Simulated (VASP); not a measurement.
OSZICAR of a VASP run on BC35Si36:

OSZICAR:
```
       N       E                     dE             d eps       ncg     rms          rms(c)
DAV:   1    -0.595988034067E+03   -0.59599E+03   -0.11180E+01   738   0.778E+00    0.158E+01
DAV:   2    -0.596065382285E+03   -0.77348E-01   -0.30285E-01   807   0.117E+00    0.114E+01
DAV:   3    -0.596047687628E+03    0.17695E-01   -0.16832E-02   870   0.288E-01    0.672E+00
DAV:   4    -0.596041159537E+03    0.65281E-02   -0.59377E-03   828   0.178E-01    0.385E+00
DAV:   5    -0.596039125228E+03    0.20343E-02   -0.17908E-03   837   0.996E-02    0.218E+00
DAV:   6    -0.596038425031E+03    0.70020E-03   -0.32353E-04   828   0.450E-02    0.125E+00
DAV:   7    -0.596038187653E+03    0.23738E-03   -0.99315E-05   828   0.231E-02    0.724E-01
DAV:   8    -0.596038114764E+03    0.72889E-04   -0.43712E-05   561   0.140E-02    0.420E-01
DAV:   9    -0.596038095131E+03    0.19633E-04   -0.23072E-05   507   0.979E-03    0.238E-01
DAV:  10    -0.596038091131E+03    0.40001E-05   -0.88179E-06   486   0.547E-03
   1 F= -.59603809E+03 E0= -.59603809E+03  d E =-.313956E-12  mag=     1.0000
```

Q: Which electronic solver shows in the log?

A: It is blocked Davidson (ALGO = Normal, or the opening steps of other solvers). The INCAR had ALGO = Normal.

Q: How was spin treated?

A: Collinear spin (ISPIN = 2): the summary line carries one mag value, 1.00 μB in the cell.

Q: Can the final energy be trusted as converged?

A: Self-consistency was reached. It stopped with EDIFF = 1E-5, NELM = 50 (HSE06 screened hybrid, plane waves, VASP's PBE PAW potentials (set 64)).  The cell is charged, with a uniform compensating background. The supercell is sampled at Γ alone, which is coarse: total energies, pressure and levels can be off, energies of defects by several tenths of an eV.

The cell is a supercell with a defect, built from SiC (4h): B_C, charge -2. The unpaired electron isn't bound to the boron: it sits in a conduction-band state spread over the whole cell, so this energy isn't that of a localised -2 defect. The cell's shape comes from a PBE relaxation. The total moment is imposed (NUPDOWN), so this need not be the lowest spin state.
